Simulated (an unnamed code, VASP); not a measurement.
# Te2Mo (2H-MoTe2 bilayer, AA): VASP beside the unnamed code, part 2 of 2

Wanted: the spread between two codes on one cell, functional and k mesh. The cell is taken from a series of runs on this material, whose earlier steps may have relaxed, scaled, displaced or heated it; both programs get it as it stands.

VASP 6.6.1 and the unnamed code.

So far: The starting structure; the unnamed code: single point, PBE with D4; VASP: single point, PBE with D4; Comparison.

### 5. VASP: single point, PBE, spin-orbit coupling

Level of this step: PBE, spin-orbit coupling, no spin polarisation; plane waves and PAW (Te, Mo_sv) (VASP).

With cell and atoms fixed, the geometry can't cause a difference; cores, projectors, grids and the points listed under the comparison can.

Contents of INCAR:

```
SYSTEM = Te2Mo
PREC = Accurate
ENCUT = 400
EDIFF = 1E-06
NELM = 200
ISMEAR = -1
SIGMA = 0.05
LREAL = .FALSE.
ALGO = Normal
GGA = PE
LNONCOLLINEAR = .TRUE.
MAGMOM = 0 0 0 0 0 0 0 0 0 0 0 0 0 0 0 0 0 0
NBANDS = 64
GGA_COMPAT = .FALSE.
LASPH = .TRUE.
LSORBIT = .TRUE.
LMAXMIX = 4
LORBIT = 11
LWAVE = .FALSE.
LCHARG = .FALSE.
ISIF = 2
LDIPOL = .TRUE.
IDIPOL = 3
DIPOL = 0.5 0.5 0.5
LVHAR = .TRUE.
EFERMI = MIDGAP
NELMDL = -8
KPAR = 2
```

Contents of POSCAR:

```
Te2Mo
1.0
    3.5008014324      0.0000000000      0.0000000000
   -1.7504007162      3.0317829741      0.0000000000
    0.0000000000      0.0000000000     29.2780981932
Te Mo
4 2
Direct
    0.3333333333      0.6666666667      0.3073970154
    0.3333333333      0.6666666667      0.4314459457
    0.3333333333      0.6666666667      0.5685540543
    0.3333333333      0.6666666667      0.6926029846
    0.0000000000      0.0000000000      0.3694005693
    0.0000000000      0.0000000000      0.6305994307
```

Contents of KPOINTS:

```
Automatic mesh
0
Gamma
12 12 1
0 0 0
```

Potentials, in the order of the species: Te and Mo_sv (PBE family, release 64).

Command:

```bash
$ mpirun -np 2 vasp_ncl
```

Numbers of over 12 decimals in the logs are rounded to 6 here.

Log:

```text
[... set-up lines as in an earlier step ...]
 entering main loop
       N       E                     dE             d eps       ncg     rms          rms(c)
DAV:   1     0.349103476251E+03    0.34910E+03   -0.23050E+04  5056   0.108E+03
DAV:   2    -0.907117902381E+01   -0.35817E+03   -0.34824E+03  4888   0.269E+02
DAV:   3    -0.364759079656E+02   -0.27405E+02   -0.26734E+02  4752   0.648E+01
DAV:   4    -0.378503340010E+02   -0.13744E+01   -0.13606E+01  5720   0.132E+01
[...]
DAV:  28    -0.365637974351E+02   -0.13187E-05   -0.30677E-08  2480   0.444E-04    0.396E-04
DAV:  29    -0.365637991900E+02   -0.17549E-05   -0.47901E-08  2592   0.432E-04    0.217E-04
DAV:  30    -0.365637994402E+02   -0.25016E-06   -0.83706E-09  2184   0.234E-04
   1 F= -.36563799E+02 E0= -.36563797E+02  d E =-.563886E-05  mag=     0.0000     0.0000     0.0000
```

Hardware: 2 MPI ranks of Intel Xeon Platinum 8488C (Sapphire Rapids), shared host.

From OUTCAR (step 5):

```text
  Total        2.6394869      2.6394869      2.0306250      0.0000000      0.0000000     -0.0000000
  in kB       13.6088568     13.6088568     10.4696426      0.0000000      0.0000000     -0.0000000
  external PRESSURE =      12.5624520 kB  Pullay stress =       0.0000000 kB

 POSITION                                       TOTAL-FORCE (eV/Angst)
 -----------------------------------------------------------------------------------
     -0.00000      2.02119      9.00000         0.000000      0.000000     -0.208307
     -0.00000      2.02119     12.63192        -0.000000      0.000000      0.074670
     -0.00000      2.02119     16.64618        -0.000000      0.000000     -0.074670
     -0.00000      2.02119     20.27810         0.000000     -0.000000      0.208307
      0.00000      0.00000     10.81535        -0.000000      0.000000     -0.025820
      0.00000      0.00000     18.46275        -0.000000      0.000000      0.025820
 -----------------------------------------------------------------------------------
    total drift:                                0.000001     -0.000000      0.000000

  FREE ENERGIE OF THE ION-ELECTRON SYSTEM (eV)
  ---------------------------------------------------
  free  energy   TOTEN  =       -36.5637994402 eV

  energy  without entropy=      -36.5637938013  energy(sigma->0) =      -36.56379662

 magnetization (x)
# of ion       s       p       d       tot
------------------------------------------
    1        0.000   0.000   0.000   0.000
    2        0.000  -0.000   0.000  -0.000
    3        0.000   0.000  -0.000   0.000
    4        0.000  -0.000  -0.000  -0.000
    5       -0.000   0.000   0.000   0.000
    6        0.000  -0.000   0.000  -0.000
--------------------------------------------------
tot          0.000   0.000  -0.000   0.000

 magnetization (y)
# of ion       s       p       d       tot
------------------------------------------
    1        0.000   0.000   0.000   0.000
    2        0.000   0.000   0.000   0.000
    3        0.000  -0.000  -0.000  -0.000
    4        0.000  -0.000   0.000  -0.000
    5        0.000   0.000  -0.000  -0.000
    6        0.000   0.000   0.000   0.000
--------------------------------------------------
tot          0.000   0.000   0.000   0.000

 magnetization (z)
# of ion       s       p       d       tot
------------------------------------------
    1        0.000   0.000   0.000   0.000
    2        0.000   0.000  -0.000  -0.000
    3        0.000   0.000   0.000   0.000
    4        0.000   0.000  -0.000  -0.000
    5       -0.000   0.000   0.000   0.000
    6       -0.000   0.000   0.000   0.000
--------------------------------------------------
tot         -0.000   0.000   0.000   0.000

[... 1 part as in an earlier step ...]

[... 2 further parts left out ...]
[key lines of the parts left out:]
E-fermi :   1.9436
```

### 6. The unnamed code: single point, PBE, spin-orbit coupling

The same cell, functional, mesh and smearing now go to the unnamed code, which takes its cutoff from its data sets.

The cell is taken from a series of runs on this material, whose earlier steps may have relaxed, scaled, displaced or heated it; both programs get it as it stands.

Contents of input.yaml:

```yaml
crystal:
  lattice:
    - [3.5008014324, 0.0, 0.0]
    - [-1.7504007162, 3.0317829741, 0.0]
    - [0.0, 0.0, 29.2780981932]
  atoms:
    - { symbol: Te, position: [0.3333333333, 0.6666666667, 0.3073970154] }
    - { symbol: Mo, position: [0.0, 0.0, 0.3694005693] }
    - { symbol: Te, position: [0.3333333333, 0.6666666667, 0.4314459457] }
    - { symbol: Te, position: [0.3333333333, 0.6666666667, 0.5685540543] }
    - { symbol: Mo, position: [0.0, 0.0, 0.6305994307] }
    - { symbol: Te, position: [0.3333333333, 0.6666666667, 0.6926029846] }
kpoints:
  mp_grid: { grid: [12, 12, 1] }
  band_path: { path: [[0, 0, 0], [0.12, 0, 0]], npoints: 24 }
hamiltonian:
  xc: pbe
  pseudopotentials: { kind: paw_fr }
magnetization:
  noncollinear: true
  spin_orbit: true
scf:
  occupations: { method: fermi_dirac, width: 0.05 }
  convergence: { dr2_threshold: 1.0e-09 }
efield:
  axis: 3
  dipole_correction: true
  ramp_position: 0.97
  ramp_width: 0.06
  amplitude: 0
output:
  write_potential: true
  write_density: true
  volumetric_format: npy
```

Command:

```bash
$ dft run input.yaml --threads 4 --pin off --max-ram 6144MiB --backend cpu --events-out ev --progress --plain --runs-dir out
```

Log:

```text
[...]
non-collinear run that drives no moment, with spin-orbit: no starting moment large enough to seed its density (crystal.atoms[].spin), no starting occupations that ask for one, no magnetisation constraint and no magnetic field, so the semilocal B_xc is pinned to zero
Crystal: 6 atoms, lattice volume = 310.748 Å³
[...]
k-point 1: bands = [... 88 lower, 2.8798, 2.8798, 3.2046, 3.2046, 6.0570, 6.0570, 6.1291, 6.1291, ... 16 higher]
  k-point 2: bands = [... 88 lower, 2.8442, 2.8442, 3.1084, 3.1084, 5.3102, 5.3102, 5.5007, 5.5007, ... 16 higher]
  k-point 18: bands = [... 88 lower, 3.3316, 3.3745, 3.5384, 3.5986, 4.6250, 4.6390, 4.6618, 4.6752, ... 16 higher]
[key lines of the parts left out:]
SCF converged after 14 iterations
Magnetization: |M| = 0.0000 μB,  M = (+0.0000, +0.0000, +0.0000) μB
Free energy (F): -37846.558941 eV
Fermi energy:    4.033171 eV
Dipole field:    D = -0.000008 V/Å  (p = -0.000014 e·Å, saw-weighted, corrected)
Work function:   Φ+ = 4.2399 eV   Φ− = 4.2396 eV
```

Wall time 89 s (4 threads of Intel Xeon Platinum 8488C (Sapphire Rapids), shared host); peak memory 3.2 GiB.

### 7. Side by side

What differs besides the data sets and the points named for the pairs above, as far as they apply: spin-orbit coupling enters by fully relativistic files in the unnamed code and inside the spheres in VASP; the data sets hold 92 valence electrons in the unnamed code (on its fully relativistic PAW (standard-fr) files) and 52 in VASP. Total energies have different zeros and are not compared.

The two programs side by side:

| quantity | unnamed code | VASP | difference |
| --- | --- | --- | --- |
| gap on the k mesh (eV) | 0.969 | 0.975 | -0.006 |

A gap on the mesh is an upper bound, since the band edges may lie between its points. Where the cell holds vacuum, a pressure given here is an average over it and none of the material.

### 8. What came out

- difference in gap on the k mesh (single point, PBE with D4): -0.0042 eV
- difference in gap on the k mesh (single point, PBE, spin-orbit coupling): -0.0062 eV

In words: The difference in gap on the k mesh is -0.0062 eV (single point, PBE, spin-orbit coupling), within the 0.08 eV picked in this series as the mark of a large difference. The data sets hold unlike numbers of valence electrons (92 in the unnamed code and 52 in VASP), so part of the differences may come from the potentials. Such differences can come from data sets, numerical settings and the points named under the comparisons, not from the functional's error against experiment.

[Lines on the potential files, build, host, timing and source positions are cut from VASP's logs without a mark.]

[Logs are printed without paths, hosts, clocks, repeated set-up lines and the standing remarks that a program may print on its own settings, such as how far it seeks lower states.]

[Hosts, paths, dates, database ids (printed as entryN), source tags and the programs' standing remarks are cut or masked in the printed files.]

[VASP runs that did not converge can be left out without a line of their own.]
